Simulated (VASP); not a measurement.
AlN (wurtzite): the LDA gap over mesh and path against the volume, with shape and ions relaxed at each volume; LDA's own equilibrium is at 10.248 Å³/atom. VASP (PAW), 520 eV cut-off, 9×9×5 Γ-centred mesh, Gaussian smearing of 0.050 eV, potentials Al N.  Fit the value as a straight line in ln V.

| V (Å³/atom) | LDA gap over mesh and path (eV) |
|---|---|
| 9.018 | 4.900 |
| 9.326 | 4.909 |
| 9.633 | 4.911 |
| 9.941 | 4.650 |
| 10.248 | 4.394 |
| 10.555 | 4.142 |

Task: Fit the rows as the text says and predict the value at 10.863.

Result: The slope against ln V is -5.03 eV. It is not a deformation potential of one gap: the rows are nearly flat up to 9.633 Å³/atom and fall steeply beyond, the mark of a band edge that moves to another k-point, and the line averages over both branches. The line misses the rows by up to 0.188 and gives 4.119 at 10.863. The run gave 3.902, -0.217 from the line.

Left out are failed runs and those whose mesh is unfit for this quantity.

The compound is AlN in the wurtzite structure.
